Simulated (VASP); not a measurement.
# PtW3 (P6_3/mcm) in VASP: single point with r2SCAN

Aim: the single point of PtW3 with r2SCAN.

Everything below comes from runs of VASP 6.6.1. Logs are shortened: lines on timing, memory, paths and dates and some standing lists are left out, and cuts for length are marked.

**1. The structure**

Symmetry: P6_3/mcm, No. 193, hexagonal system. The conventional cell has a = 5.869 Å, b = 5.869 Å, c = 5.714 Å, α = 90.00°, β = 90.00°, γ = 120.00°. Pt (site symmetry -3m) has 6 W at 2.09 Å as nearest neighbours. Around W (site symmetry m2m) lie 2 Pt at 2.09 Å.

The cell was built by a generator and needn't be a form met in nature.

**2. Single point, r2SCAN**

Contents of POSCAR:

```
PtW3
1.0
    5.8688289225      0.0000000000      0.0000000000
   -2.9344144613      5.0825549373      0.0000000000
    0.0000000000      0.0000000000      5.7137906549
Pt W
2 6
Direct
    0.0000000000      0.0000000000      0.0000000000
    0.0000000000      0.0000000000      0.5000000000
    0.2600000000      0.0000000000      0.2500000000
    0.2600000000      0.2600000000      0.7500000000
    0.0000000000      0.2600000000      0.2500000000
    0.7400000000      0.0000000000      0.7500000000
    0.7400000000      0.7400000000      0.2500000000
    0.0000000000      0.7400000000      0.7500000000
```

Contents of INCAR.step1:

```
ALGO = Normal
EDIFF = 1E-4
ENCUT = 520
GGA = PE
ISMEAR = 0
LASPH = T
LCHARG = F
LREAL = F
LWAVE = T
NBANDS = 62
NELM = 100
PREC = Accurate
SIGMA = 0.1
```

Contents of INCAR.step2:

```
ALGO = Normal
EDIFF = 1E-6
ENCUT = 520
ISIF = 2
ISMEAR = 0
ISTART = 1
LASPH = T
LCHARG = F
LMIXTAU = T
LREAL = F
LWAVE = F
METAGGA = R2SCAN
NBANDS = 62
NELM = 100
PREC = Accurate
SIGMA = 0.1
```

Contents of KPOINTS:

```
k-points
0
Gamma
  6 6 4
```

Potentials or basis: VASP PAW PBE potentials, release 64 (Pt, W_sv).

Launch:

```sh
cat potpaw_PBE.64/Pt/POTCAR potpaw_PBE.64/W_sv/POTCAR > POTCAR
cp INCAR.step1 INCAR
mpirun -np 1 vasp_std > vasp.out
cp INCAR.step2 INCAR
mpirun -np 1 vasp_std > vasp.out
```

OUTCAR:

```text
EDIFF = 1E-6
   ENCUT = 520
   ISIF = 2
   ISMEAR = 0
   ISTART = 1
   LASPH = T
   LREAL = F
   METAGGA = R2SCAN
   NELM = 100
   PREC = Accurate

 ion  position               nearest neighbor table
   1  0.000  0.000  0.000-   4 2.09   7 2.09   5 2.09   8 2.09   3 2.09   6 2.09   2 2.86   2 2.86

   2  0.000  0.000  0.500-   4 2.09   7 2.09   5 2.09   8 2.09   3 2.09   6 2.09   1 2.86   1 2.86

   3  0.260  0.000  0.250-   1 2.09   2 2.09   7 2.64   5 2.64   8 3.24   8 3.24   4 3.24   4 3.24

   4  0.260  0.260  0.750-   1 2.09   2 2.09   8 2.64   6 2.64   3 3.24   3 3.24   5 3.24   5 3.24

   5  0.000  0.260  0.250-   1 2.09   2 2.09   7 2.64   3 2.64   6 3.24   6 3.24   4 3.24   4 3.24

   6  0.740  0.000  0.750-   1 2.09   2 2.09   4 2.64   8 2.64   5 3.24   5 3.24   7 3.24   7 3.24

   7  0.740  0.740  0.250-   1 2.09   2 2.09   5 2.64   3 2.64   6 3.24   6 3.24   8 3.24   8 3.24

   8  0.000  0.740  0.750-   1 2.09   2 2.09   4 2.64   6 2.64   3 3.24   3 3.24   7 3.24   7 3.24

  LATTYP: Found a hexagonal cell.
 ALAT       =     5.8688289225
 C/A-ratio  =     0.9735827591

  Lattice vectors:

 A1 = (   5.8688289225,   0.0000000000,   0.0000000000)
 A2 = (  -2.9344144613,   5.0825549373,   0.0000000000)
 A3 = (   0.0000000000,   0.0000000000,   5.7137906549)

Analysis of symmetry for initial positions (statically):
=====================================================================
 Subroutine PRICEL returns:
 Original cell was already a primitive cell.

 Routine SETGRP: Setting up the symmetry group for a
 hexagonal supercell.

 Subroutine GETGRP returns: Found 24 space group operations
 (whereof 12 operations were pure point group operations)
 out of a pool of 24 trial point group operations.

The static configuration has the point symmetry D_3d.
 The point group associated with its full space group is D_6h.

Analysis of symmetry for dynamics (positions and initial velocities):
=====================================================================
 Subroutine PRICEL returns:
 Original cell was already a primitive cell.

 Routine SETGRP: Setting up the symmetry group for a
 hexagonal supercell.

 Subroutine GETGRP returns: Found 24 space group operations
 (whereof 12 operations were pure point group operations)
 out of a pool of 24 trial point group operations.

The dynamic configuration has the point symmetry D_3d.
 The point group associated with its full space group is D_6h.

 Subroutine INISYM returns: Found 24 space group operations
 (whereof 12 operations are pure point group operations),
 and found     1 'primitive' translations

----------------------------------------------------------------------------------------

                                     Primitive cell

  volume of cell :     170.4346

  direct lattice vectors                    reciprocal lattice vectors
     5.868828922  0.000000000  0.000000000     0.170391745  0.098375720  0.000000000
    -2.934414461  5.082554937  0.000000000     0.000000000  0.196751439  0.000000000
     0.000000000  0.000000000  5.713790655     0.000000000  0.000000000  0.175015163

  length of vectors
     5.868828922  5.868828922  5.713790655     0.196751439  0.196751439  0.175015163

  position of ions in fractional coordinates (direct lattice)
     0.000000000  0.000000000  0.000000000
     0.000000000  0.000000000  0.500000000
     0.260000000  0.000000000  0.250000000
     0.260000000  0.260000000  0.750000000
     1.000000000  0.260000000  0.250000000
     0.740000000  0.000000000  0.750000000
     0.740000000  0.740000000  0.250000000
     1.000000000  0.740000000  0.750000000

  ion indices of the primitive-cell ions
   primitive index   ion index
                 1           1
                 2           2
                 3           3
                 4           4
                 5           5
                 6           6
                 7           7
                 8           8

----------------------------------------------------------------------------------------

 KPOINTS: k-points

Automatic generation of k-mesh.
 Grid dimensions read from file:
 generate k-points for:    6    6    4

 Generating k-lattice:

  Cartesian coordinates                     Fractional coordinates (reciprocal lattice)
     0.028398624  0.016395953  0.000000000     0.166666667 -0.000000000  0.000000000
     0.000000000  0.032791907  0.000000000     0.000000000  0.166666667  0.000000000
     0.000000000  0.000000000  0.043753791     0.000000000  0.000000000  0.250000000

  Length of vectors
     0.032791907  0.032791907  0.043753791

  Shift w.r.t. Gamma in fractional coordinates (k-lattice)
     0.000000000  0.000000000  0.000000000

 Subroutine IBZKPT returns following result:
 ===========================================

 Found     21 irreducible k-points:

 Following reciprocal coordinates:
            Coordinates               Weight
  0.000000  0.000000  0.000000      1.000000
  0.166667  0.000000  0.000000      6.000000
  0.333333  0.000000  0.000000      6.000000
  0.500000 -0.000000  0.000000      3.000000
  0.166667  0.166667  0.000000      6.000000
  0.333333  0.166667  0.000000     12.000000
[... 13 lines left out ...]
  0.333333  0.166667  0.500000     12.000000
  0.333333  0.333333  0.500000      2.000000
   k-points           NKPTS =     21   k-points in BZ     NKDIM =     21   number of bands    NBANDS=     62
   number of dos      NEDOS =    301   number of ions     NIONS =      8
   total plane-waves  NPLWV =  96768
   dimension x,y,z NGX =    48 NGY =   48 NGZ =   42
   dimension x,y,z NGXF=    96 NGYF=   96 NGZF=   84
   ions per type =               2   6
   NGX,Y,Z   is equivalent  to a cutoff of  13.60, 13.60, 12.22 a.u.
   NGXF,Y,Z  is equivalent  to a cutoff of  27.19, 27.19, 24.44 a.u.
 SYSTEM =  unknown system
   PREC   = accura    normal or accurate (medium, high low for compatibility)
   ISTART =      1    job   : 0-new  1-cont  2-samecut
   ICHARG =      0    charge: 1-file 2-atom 10-const
   ISPIN  =      1    spin polarized calculation?
   LNONCOLLINEAR =      F non collinear calculations
   LSORBIT =      F    spin-orbit coupling
   LASPH  =      T    aspherical Exc in radial PAW
   ENCUT  =  520.0 eV  38.22 Ry    6.18 a.u.  10.91 10.91 10.62*2*pi/ulx,y,z
   NELM   =    100;   NELMIN=  2; NELMDL=  0     # of ELM steps
   EDIFF  = 0.1E-05   stopping-criterion for ELM
   LREAL  =      F    real-space projection
   EDIFFG = 0.1E-04   stopping-criterion for IOM
   NSW    =      0    number of steps for IOM
   IBRION =     -1    ionic relax: 0-MD 1-quasi-New 2-CG
   NFREE  =      0    steps in history (QN), initial steepest desc. (CG)
   ISIF   =      2    stress and relaxation
   ISYM   =      2    0-nonsym 1-usesym 2-fastsym
   POTIM  = 0.5000    time-step for ionic-motion
   TEBEG  =    0.0;   TEEND  =   0.0 temperature during run
   PSTRESS=    0.0 pullay stress
   NELECT =     104.0000    total number of electrons
   NUPDOWN=      -1.0000    fix difference up-down
   EMIN   =  10.00;   EMAX   =-10.00  energy-range for DOS
   EFERMI =   0.00;   METHOD = LEGACY
   ISMEAR =     0;   SIGMA  =   0.10  broadening in eV -4-tet -1-fermi 0-gaus
   EFERMI_NEDOS =   21; number of points for ismear=-14 and -15
   IALGO  =     38    algorithm
   IMIX   =      4    mixing-type and parameters
     AMIX     =   0.40;   BMIX     =  1.00
     AMIX_MAG =   1.60;   BMIX_MAG =  1.00
  volume/ion in A,a.u.               =      21.30       143.77
  Fermi-wavevector in a.u.,A,eV,Ry     =   1.388566  2.624010 26.233620  1.928117
  Thomas-Fermi vector in A             =   2.512680
   LORBIT       =      0    0 simple, 1 ext, 2 COOP (PROOUT), +10 PAW based schemes
   METAGGA = R2SCAN    functional components
   LHFCALC =     F    Hartree Fock is set to
   AEXX    =    0.0000 exact exchange contribution
   IVDW    =     0    specifies the selected vdW correction
   LEPSILON=     F    determine dielectric tensor
   LRPA    =     F    only Hartree local field effects (RPA)
 non-spin polarized calculation
 Gauss-broadening in eV      SIGMA  =   0.10
  energy-cutoff  :      520.00
  volume of cell :      170.43
 maximum number of plane-waves:      4612
 NGX is ok and might be reduce to    48
   NGX = 21   NGY = 21   NGZ = 21

 number of electron     104.0000021 magnetization

 Free energy of the ion-electron system (eV)
  ---------------------------------------------------
  ext. energy  EPLUGINS =         0.00000000
  ---------------------------------------------------
  free energy    TOTEN  =      -358.18508739 eV

  energy without entropy =     -358.13788311  energy(sigma->0) =     -358.16148525

 E-fermi :   7.7045     XC(G=0): -12.1632

 val. band max:        7.6973382423   @ k =   0.3333   0.0000   0.0000
 cond. band min:       7.7592688314   @ k =   0.3333   0.0000   0.0000
 fundamental gap:      0.0619305891
 Fermi energy:         7.7045064981

 k-point     1 :       0.0000    0.0000    0.0000
  band No.  band energies     occupation
      1     -68.6594      2.00000
      2     -68.5712      2.00000
      3     -68.5712      2.00000
      4     -68.5657      2.00000
      5     -68.5200      2.00000
      6     -68.5200      2.00000
[... 54 lines left out ...]
     61       9.9239      0.00000
     62      10.0827      0.00000

 k-point     2 :       0.1667    0.0000    0.0000
  band No.  band energies     occupation
      1     -68.6592      2.00000
      2     -68.5712      2.00000
      3     -68.5712      2.00000
      4     -68.5656      2.00000
      5     -68.5202      2.00000
      6     -68.5201      2.00000
[... 54 lines left out ...]
     61       9.5308      0.00000
     62       9.9549      0.00000

 k-point     3 :       0.3333    0.0000    0.0000
  band No.  band energies     occupation
      1     -68.6588      2.00000
      2     -68.5713      2.00000
      3     -68.5712      2.00000
      4     -68.5653      2.00000
      5     -68.5205      2.00000
      6     -68.5202      2.00000
[... 1159 lines left out ...]
     61       9.8733      0.00000
     62       9.9091      0.00000

 k-point    21 :       0.3333    0.3333    0.5000
  band No.  band energies     occupation
      1     -68.6117      2.00000
      2     -68.6117      2.00000
      3     -68.5459      2.00000
      4     -68.5459      2.00000
      5     -68.5459      2.00000
      6     -68.5459      2.00000
[... 54 lines left out ...]
     61       9.8843      0.00000
     62       9.8843      0.00000

------------------------ aborting loop because EDIFF is reached ----------------------------------------

  FORCE on cell =-STRESS in cart. coord.  units (eV):
  Direction    XX          YY          ZZ          XY          YZ          ZX
  --------------------------------------------------------------------------------------
  -------------------------------------------------------------------------------------
  Total       85.5107817     85.5107817    185.9312050     -0.0000000      0.0000000      0.0000000
  in kB      803.8473845    803.8473845   1747.8534266     -0.0000000      0.0000000      0.0000000
  external PRESSURE =    1118.5160652 kB  Pullay stress =       0.0000000 kB

 VOLUME and BASIS-vectors are now :
 -----------------------------------------------------------------------------
  energy-cutoff  :      520.00
  volume of cell :      170.43
      direct lattice vectors                 reciprocal lattice vectors
     5.868828922  0.000000000  0.000000000     0.170391745  0.098375720  0.000000000
    -2.934414461  5.082554937  0.000000000     0.000000000  0.196751439  0.000000000
     0.000000000  0.000000000  5.713790655     0.000000000  0.000000000  0.175015163

 POSITION                                       TOTAL-FORCE (eV/Angst)
 -----------------------------------------------------------------------------------
      0.00000      0.00000      0.00000        -0.000000     -0.000000      0.000000
      0.00000      0.00000      2.85690        -0.000000     -0.000000      0.000000
      1.52590      0.00000      1.42845        23.565487     -0.000000      0.000000
      0.76295      1.32146      4.28534        11.782743     20.408310     -0.000000
     -0.76295      1.32146      1.42845       -11.782743     20.408310      0.000000
      4.34293      0.00000      4.28534       -23.565487     -0.000000     -0.000000
      2.17147      3.76109      1.42845       -11.782743    -20.408310     -0.000000
     -2.17147      3.76109      4.28534        11.782743    -20.408310     -0.000000
 -----------------------------------------------------------------------------------
    total drift:                                0.000000      0.000000     -0.000000

  FREE ENERGIE OF THE ION-ELECTRON SYSTEM (eV)
  ---------------------------------------------------
  free  energy   TOTEN  =      -358.1850873893 eV

  energy  without entropy=     -358.1378831119  energy(sigma->0) =     -358.16148525
```

It took 12 min on 1 thread of Intel Xeon Platinum 8259CL at 2.50GHz (Skylake/Cascade Lake), shared host; peak memory 0.44 GiB.

What came out:

```
Free energy            : -358.1851 eV
Pressure               : 111.9 GPa
Largest force          : 23.565 eV/Å
Band gap on the k mesh : none (metal or under the smearing width)
```

Forces in eV/Å, atoms in the order of the input:
```
Pt    0.000   0.000   0.000
Pt    0.000   0.000   0.000
W    23.565   0.000   0.000
W    11.783  20.408   0.000
W   -11.783  20.408   0.000
W   -23.565   0.000   0.000
W   -11.783 -20.408   0.000
W    11.783 -20.408   0.000
```

Caveat: the pressure on the cell as given is tens of GPa; the PAW data sets were made with another functional, which shifts forces and pressure a little. Spin-orbit coupling is left out, which matters for the levels of Pt, W.
